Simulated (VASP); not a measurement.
Output of a VASP run:

**OSZICAR**
```
       N       E                     dE             d eps       ncg     rms          rms(c)
DAV:   1     0.343399968148E+03    0.34340E+03   -0.19835E+04  5040   0.154E+03
DAV:   2    -0.845746880683E+01   -0.35186E+03   -0.33947E+03  4840   0.431E+02
DAV:   3    -0.286858490436E+02   -0.20228E+02   -0.19581E+02  5810   0.108E+02
DAV:   4    -0.291656549211E+02   -0.47981E+00   -0.47763E+00  5194   0.155E+01
DAV:   5    -0.291722037332E+02   -0.65488E-02   -0.65457E-02  5644   0.214E+00    0.171E+01
DAV:   6    -0.302094949141E+02   -0.10373E+01   -0.40722E+01  5065   0.643E+01    0.212E+01
DAV:   7    -0.265421173645E+02    0.36674E+01   -0.15557E+01  4923   0.444E+01    0.550E+00
DAV:   8    -0.266659838056E+02   -0.12387E+00   -0.10617E+00  4979   0.572E+00    0.322E+00
DAV:   9    -0.266642670342E+02    0.17168E-02   -0.21847E-01  5089   0.405E+00    0.139E+00
DAV:  10    -0.266692291407E+02   -0.49621E-02   -0.27559E-02  4976   0.117E+00    0.783E-01
DAV:  11    -0.266707335108E+02   -0.15044E-02   -0.92806E-03  5537   0.815E-01    0.219E-01
DAV:  12    -0.266708797766E+02   -0.14627E-03   -0.87154E-04  5526   0.234E-01    0.699E-02
DAV:  13    -0.266709226277E+02   -0.42851E-04   -0.72881E-05  4947   0.493E-02    0.270E-02
DAV:  14    -0.266709249568E+02   -0.23291E-05   -0.28346E-05  5217   0.313E-02    0.137E-02
DAV:  15    -0.266709232815E+02    0.16753E-05   -0.69752E-06  5093   0.224E-02    0.563E-03
DAV:  16    -0.266709220142E+02    0.12673E-05   -0.93878E-07  5147   0.634E-03    0.437E-03
DAV:  17    -0.266709224024E+02   -0.38827E-06   -0.35146E-07  3410   0.536E-03    0.136E-03
DAV:  18    -0.266709227070E+02   -0.30463E-06   -0.84629E-08  2500   0.236E-03    0.401E-04
DAV:  19    -0.266709227807E+02   -0.73697E-07   -0.17796E-08  2434   0.103E-03
   1 F= -.26670923E+02 E0= -.26670076E+02  d E =-.266709E+02  mag=     6.2138
```

File OUTCAR:
```
------------------------ aborting loop because EDIFF is reached ----------------------------------------
  FORCE on cell =-STRESS in cart. coord.  units (eV):
  Direction    XX          YY          ZZ          XY          YZ          ZX
  --------------------------------------------------------------------------------------
  Total        1.0380665      1.0380662      1.0074800      0.0000000      0.0000000      0.0000000
  in kB       25.2615107     25.2615027     24.5171823      0.0000000      0.0000000      0.0000000
  external PRESSURE =      25.0133986 kB  Pullay stress =       0.0000000 kB
  volume of cell :       65.84
      direct lattice vectors                 reciprocal lattice vectors
     1.854481044 -3.212054882  0.000000000     0.269617207 -0.155663592  0.000000000
     1.854481044  3.212054882  0.000000000     0.269617207  0.155663592  0.000000000
     0.000000000  0.000000000  5.526384385     0.000000000  0.000000000  0.180950135
 POSITION                                       TOTAL-FORCE (eV/Angst)
 -----------------------------------------------------------------------------------
      0.00000      0.00000      2.76319         0.000000      0.000000      0.000000
      0.00000      0.00000      0.00000         0.000000      0.000000      0.000000
      1.85448      1.07069      1.38160        -0.000000      0.000000     -0.000000
      1.85448     -1.07069      4.14479        -0.000000     -0.000000      0.000000
 -----------------------------------------------------------------------------------
    total drift:                                0.000000      0.000000      0.000000
  FREE ENERGIE OF THE ION-ELECTRON SYSTEM (eV)
  ---------------------------------------------------
  free  energy   TOTEN  =       -26.6709227807 eV

  energy  without entropy=      -26.6683835853  energy(sigma->0) =      -26.67007638

 total charge

# of ion       s       p       d       tot
------------------------------------------
    1        0.286   6.256   5.065  11.607
    2        0.286   6.256   5.065  11.607
    3        1.219   1.527   0.054   2.800
    4        1.219   1.527   0.054   2.800
--------------------------------------------------
tot          3.009  15.566  10.238  28.813

 magnetization (x)

# of ion       s       p       d       tot
------------------------------------------
    1        0.034   0.029   3.100   3.163
    2        0.034   0.029   3.100   3.163
    3        0.006  -0.139   0.009  -0.124
    4        0.006  -0.139   0.009  -0.124
--------------------------------------------------
tot          0.081  -0.220   6.217   6.079

 reached required accuracy - stopping structural energy minimisation
```
(Selected blocks of OUTCAR.)

POSCAR:
```
MnAs
1
    1.8544810440    -3.2120548823     0.0000000000
    1.8544810440     3.2120548823     0.0000000000
    0.0000000000     0.0000000000     5.5263843849
Mn As
2 2
Direct
  0.0000000000   0.0000000000   0.5000000000
  0.0000000000   0.0000000000   0.0000000000
  0.3333330000   0.6666670000   0.2500000000
  0.6666670000   0.3333330000   0.7500000000
```

Task: Write an INCAR and KPOINTS that could have produced this output.

Result: Several could match; the one computed here: the input of the run itself, RPBE GGA, plane waves, VASP's PBE PAW potentials (set 64).

INCAR:
```
LMAXMIX = 4
SYSTEM = MnAs
NELM = 100   # most electronic steps
LORBIT = 10
LWAVE = .False.
MAGMOM = 2*3.2 2*-0.1
EDIFFG = -0.01   # ionic stop
LCHARG = .False.
PREC = Accurate
ENCUT = 520   # plane-wave cut-off (eV)
LASPH = .True.
LREAL = .False.
NSW = 30   # most ionic steps
GGA = RP   # RPBE
SIGMA = 0.1   # width (eV)
ALGO = Normal   # blocked Davidson
ISIF = 4
ISPIN = 2
EDIFF = 1E-7
ISMEAR = 1
IBRION = 2   # conjugate gradients
```

File KPOINTS:
```
Automatic mesh
0
Gamma
9 9 6
0 0 0
```

POTCAR, in this order: Mn_pv As (PBE.64 set). Program: vasp_std.

The compound is MnAs in the NiAs type structure. This cell is one point of a volume scan, at 0.97 of the reference volume.
